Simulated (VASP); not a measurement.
Output of a VASP run:

**OUTCAR**
```
 ion  position               nearest neighbor table
   1  0.988  0.010  0.998-   2 2.38   2 2.41   2 2.44   2 2.46   2 2.48   2 2.52
   2  0.512  0.490  0.502-   1 2.38   1 2.41   1 2.44   1 2.46   1 2.48   1 2.52
  LATTYP: Found a face centered cubic cell.
 ALAT       =     4.8967200000
 Subroutine PRICEL returns:
 Original cell was already a primitive cell.
 Subroutine GETGRP returns: Found  1 space group operations
The static configuration has the point symmetry C_1 .
The dynamic configuration has the point symmetry C_1 .
 Subroutine INISYM returns: Found  1 space group operations
 Subroutine IBZKPT returns following result:
 Found    868 irreducible k-points:

 Following reciprocal coordinates:
            Coordinates               Weight
  0.000000  0.000000  0.000000      1.000000
  0.083333  0.000000  0.000000      2.000000
  0.000000  0.083333  0.000000      2.000000
  0.000000  0.000000  0.083333      2.000000
  0.083333  0.083333  0.083333      2.000000
  0.166667  0.000000  0.000000      2.000000
  0.000000  0.166667  0.000000      2.000000
  0.000000  0.000000  0.166667      2.000000
  0.166667  0.166667  0.166667      2.000000
  0.250000  0.000000  0.000000      2.000000
  0.000000  0.250000  0.000000      2.000000
  0.000000  0.000000  0.250000      2.000000
  0.250000  0.250000  0.250000      2.000000
  0.333333  0.000000  0.000000      2.000000
  0.000000  0.333333  0.000000      2.000000
  0.000000  0.000000  0.333333      2.000000
  0.333333  0.333333  0.333333      2.000000
  0.416667  0.000000  0.000000      2.000000
  0.000000  0.416667  0.000000      2.000000
  0.000000  0.000000  0.416667      2.000000
  0.416667  0.416667  0.416667      2.000000
  0.500000  0.000000  0.000000      1.000000
  0.000000  0.500000  0.000000      1.000000
  0.000000  0.000000  0.500000      1.000000
  0.500000  0.500000  0.500000      1.000000
  0.083333  0.083333  0.000000      2.000000
  0.000000  0.083333  0.083333      2.000000
  0.083333  0.000000  0.083333      2.000000
  0.166667  0.083333  0.000000      2.000000
  0.000000  0.166667  0.083333      2.000000
  0.083333  0.000000  0.166667      2.000000
  0.083333  0.083333 -0.083333      2.000000
  0.166667  0.083333  0.166667      2.000000
  0.083333  0.166667  0.000000      2.000000
  0.083333 -0.083333 -0.083333      2.000000
  0.166667  0.166667  0.083333      2.000000
  0.000000  0.083333  0.166667      2.000000
 -0.083333  0.083333 -0.083333      2.000000
  0.083333  0.166667  0.166667      2.000000
  0.166667  0.000000  0.083333      2.000000
   k-points           NKPTS =    868   k-points in BZ     NKDIM =    868   number of bands    NBANDS=     12
   number of dos      NEDOS =    301   number of ions     NIONS =      2
   total plane-waves  NPLWV =  13824
   dimension x,y,z NGX =    24 NGY =   24 NGZ =   24
   dimension x,y,z NGXF=    48 NGYF=   48 NGZF=   48
   ions per type =               1   1
   PREC   = accura    normal or accurate (medium, high low for compatibility)
   ISTART =      0    job   : 0-new  1-cont  2-samecut
   ICHARG =      2    charge: 1-file 2-atom 10-const
   ISPIN  =      1    spin polarized calculation?
   LNONCOLLINEAR =      F non collinear calculations
   LSORBIT =      F    spin-orbit coupling
   INIWAV =      1    electr: 0-lowe 1-rand  2-diag
   ENCUT  =  400.0 eV  29.40 Ry    5.42 a.u.   5.65  5.65  5.65*2*pi/ulx,y,z
   NELM   =    100;   NELMIN=  2; NELMDL= -5     # of ELM steps
   EDIFF  = 0.1E-05   stopping-criterion for ELM
   LREAL  =      F    real-space projection
   NLSPLINE    = F    spline interpolate recip. space projectors
   LMAXMIX     =    4 max onsite mixed and CHGCAR
   VOSKOWN=      0    Vosko Wilk Nusair interpolation
   EDIFFG = 0.1E-04   stopping-criterion for IOM
   NSW    =      0    number of steps for IOM
   NBLOCK =      1;   KBLOCK =      1    inner block; outer block
   IBRION =     -1    ionic relax: 0-MD 1-quasi-New 2-CG
...
```

### OSZICAR
```
       N       E                     dE             d eps       ncg     rms          rms(c)
DAV:   1     0.464896644107E+02    0.46490E+02   -0.74877E+03 21008   0.109E+03
DAV:   2    -0.184913187838E+02   -0.64981E+02   -0.59776E+02 28104   0.222E+02
DAV:   3    -0.210661280064E+02   -0.25748E+01   -0.25587E+01 27192   0.402E+01
DAV:   4    -0.211406609718E+02   -0.74533E-01   -0.74503E-01 27156   0.635E+00
DAV:   5    -0.211422450374E+02   -0.15841E-02   -0.15840E-02 27076   0.765E-01    0.313E+01
DAV:   6    -0.176778516130E+02    0.34644E+01   -0.17618E+01 23968   0.298E+01    0.322E+01
DAV:   7    -0.175346675791E+02    0.14318E+00   -0.12184E+00 27504   0.840E+00    0.235E+01
DAV:   8    -0.175350012510E+02   -0.33367E-03   -0.27243E-01 24592   0.490E+00    0.789E+00
DAV:   9    -0.175229102490E+02    0.12091E-01   -0.53708E-02 26576   0.184E+00    0.798E-01
DAV:  10    -0.175230908129E+02   -0.18056E-03   -0.97619E-04 24728   0.315E-01    0.613E-01
DAV:  11    -0.175233104331E+02   -0.21962E-03   -0.69960E-04 23872   0.297E-01    0.717E-02
DAV:  12    -0.175233138260E+02   -0.33929E-05   -0.49842E-05 25104   0.668E-02    0.111E-01
DAV:  13    -0.175233133733E+02    0.45266E-06   -0.31988E-06 27740   0.162E-02
   1 F= -.17523313E+02 E0= -.17522874E+02  d E =-.879149E-03
```

File OUTCAR:
```
------------------------ aborting loop because EDIFF is reached ----------------------------------------
  FORCE on cell =-STRESS in cart. coord.  units (eV):
  Direction    XX          YY          ZZ          XY          YZ          ZX
  --------------------------------------------------------------------------------------
  Total        0.1358655      0.2595408      0.0940216      0.0121462     -0.0036287      0.0019850
  in kB        7.4159041     14.1664303      5.1319509      0.6629726     -0.1980640      0.1083462
  external PRESSURE =       8.9047618 kB  Pullay stress =       0.0000000 kB
  volume of cell :       29.35
      direct lattice vectors                 reciprocal lattice vectors
     0.000000000  2.448360000  2.448360000    -0.204218334  0.204218334  0.204218334
     2.448360000  0.000000000  2.448360000     0.204218334 -0.204218334  0.204218334
     2.448360000  2.448360000  0.000000000     0.204218334  0.204218334 -0.204218334
 POSITION                                       TOTAL-FORCE (eV/Angst)
 -----------------------------------------------------------------------------------
      2.46603      4.86247      2.44315        -0.061273      0.133752      0.017288
      2.43069      2.48261      2.45357         0.061273     -0.133752     -0.017288
 -----------------------------------------------------------------------------------
    total drift:                               -0.000059     -0.000054      0.000025
  FREE ENERGIE OF THE ION-ELECTRON SYSTEM (eV)
  ---------------------------------------------------
  free  energy   TOTEN  =       -17.5233133733 eV

  energy  without entropy=      -17.5224342247  energy(sigma->0) =      -17.52287380
```
(Selected blocks of OUTCAR.)

**POSCAR**
```
YN
1
    0.0000000000     2.4483600000     2.4483600000
    2.4483600000     0.0000000000     2.4483600000
    2.4483600000     2.4483600000     0.0000000000
Y N
1 1
Direct
 -0.0116680000   0.0095400000  -0.0023220000
  0.5116680000   0.4904600000   0.5023220000
```

Reconstruct the remaining input files.

This is not unique; one that fits is the input of the run itself, revPBE GGA, plane waves, VASP's PBE PAW potentials (set 64).

### INCAR
```
# general
SYSTEM  = YN
PREC    = Accurate
ENCUT   = 400
LREAL   = .False.
LASPH   = .True.

# electronic loop
EDIFF   = 1E-6
NELM    = 100
ALGO    = Normal
LMAXMIX = 4

# smearing
ISMEAR  = -1
SIGMA   = 0.1

# functional
GGA     = RE

# ions
ISIF    = 2

# output
LWAVE   = .False.
LCHARG  = .False.
```

KPOINTS:
```
Automatic
0
gamma
 12 12 12
```

POTCAR, in this order: Y_sv N (PBE.64 set). Program: vasp_std.

At this cut-off the stress carries a Pulay error, which pulls relaxed volumes low.

The structure comes from a computed database's YN entry; how it stands against other phases isn't given here. The cell was not relaxed at this level, atoms are displaced from their ideal sites.
